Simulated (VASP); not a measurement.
Here is the system:

```yaml
crystal:
  lattice:
    - [1.87303, -3.24418, 0.00000]
    - [1.87303, 3.24418, 0.00000]
    - [0.00000, 0.00000, 6.13591]
  atoms:
    - { symbol: Zn, position: [0.66667, 0.33333, 0.50009] }
    - { symbol: Zn, position: [0.33333, 0.66667, 0.00009] }
    - { symbol: S, position: [0.66667, 0.33333, 0.87491] }
    - { symbol: S, position: [0.33333, 0.66667, 0.37491] }
```

Method: LDA (Ceperley-Alder, Perdew-Zunger), VASP's LDA PAW potentials (set 64) (plane waves; VASP). Settings: 520 eV cut-off, 8×8×4 Γ-centred mesh, tetrahedra with Blöchl corrections, potentials Zn S.

The job: ZnS (wurtzite), 4 atoms, LDA, static run, 520 eV, 8×8×4 Γ-centred mesh. Roughly how much core time does it take on a busy server core?

About 20 core-seconds (one run on a shared machine, a rough figure). It had 30 irreducible k-points, 22 bands, up to 2021 plane waves and 14 electronic steps.

The compound is ZnS in the wurtzite structure, the high-temperature form. It was relaxed first, which changed the volume by -6 %.
